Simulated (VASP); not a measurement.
Method: PBE GGA, VASP's PBE PAW potentials (set 64) (plane waves; VASP).

Input for VASP

File POSCAR:
```
Cu3Au
1.0
  3.6038675225   0.0000000000   0.0000000000
  0.0000000000   3.6038675225   0.0000000000
  0.0000000000   0.0000000000   3.6038675225
Cu Au
3 1
direct
  0.0000000000   0.5000000000   0.5000000000
  0.5000000000   0.0000000000   0.5000000000
  0.5000000000   0.5000000000   0.0000000000
  0.0000000000   0.0000000000   0.0000000000
```

### KPOINTS
```
kpoints
0
G
 9 9 9
0 0 0
```

### INCAR
```
# general
SYSTEM =Cu3Au
PREC   =Accurate
ENCUT  =500   # plane-wave cut-off (eV)
LREAL  =.FALSE.   # projection in real space or not
LASPH  =.TRUE.   # aspherical one-centre terms

# electronic loop
EDIFF  =1E-6   # SCF stop (eV)
NELM   =100   # most electronic steps
ALGO   =Normal   # blocked Davidson
LMAXMIX=6   # l cut-off of mixed one-centre charges

# smearing
ISMEAR =1   # Methfessel-Paxton
SIGMA  =0.1

# functional
GGA    =PE   # PBE

# ions
IBRION =2
NSW    =40   # most ionic steps
ISIF   =3
EDIFFG =-0.02   # ionic stop
PSTRESS=450

# output
LWAVE  =.FALSE.
LCHARG =.FALSE.
```

POTCAR, in this order: Cu Au (PBE.64 set). Program: vasp_std.

Energy and stress use the plane-wave basis of the starting cell. Unless said otherwise, spin-orbit coupling is left out, though it shifts the bands of the heavy elements here.

### Question
Predict the energy per atom (σ→0), volume per atom, band gap (on the k-mesh).

### Answer

- energy per atom (σ→0): -3.376 eV/atom
- band gap (on the k-mesh): none (metal, semimetal or under 0.01 eV)
- volume per atom: 11.16 Å³/atom

File OSZICAR:
```
...
DAV:   1    -0.135075741491E+02    0.20248E-01   -0.41676E-02  1986   0.394E+00    0.403E-01
DAV:   2    -0.135057982741E+02    0.17759E-02   -0.17437E-02  1930   0.338E+00    0.145E-01
DAV:   3    -0.135051973556E+02    0.60092E-03   -0.35922E-03  2032   0.184E+00    0.822E-02
DAV:   4    -0.135051552526E+02    0.42103E-04   -0.18303E-04  2736   0.224E-01    0.618E-02
DAV:   5    -0.135051339168E+02    0.21336E-04   -0.57279E-05  2898   0.189E-01    0.130E-02
DAV:   6    -0.135051312151E+02    0.27017E-05   -0.80332E-06  2070   0.333E-02    0.861E-03
DAV:   7    -0.135051303466E+02    0.86851E-06   -0.18004E-06  1180   0.352E-02
   4 F= -.96404313E+00 E0= -.96380382E+00  d E =-.105457E+00
```

The compound is Cu3Au in the L1_2 structure. This run relaxes it under an external pressure of 45 GPa. Symmetry was kept, so distortions that lower it aren't found.
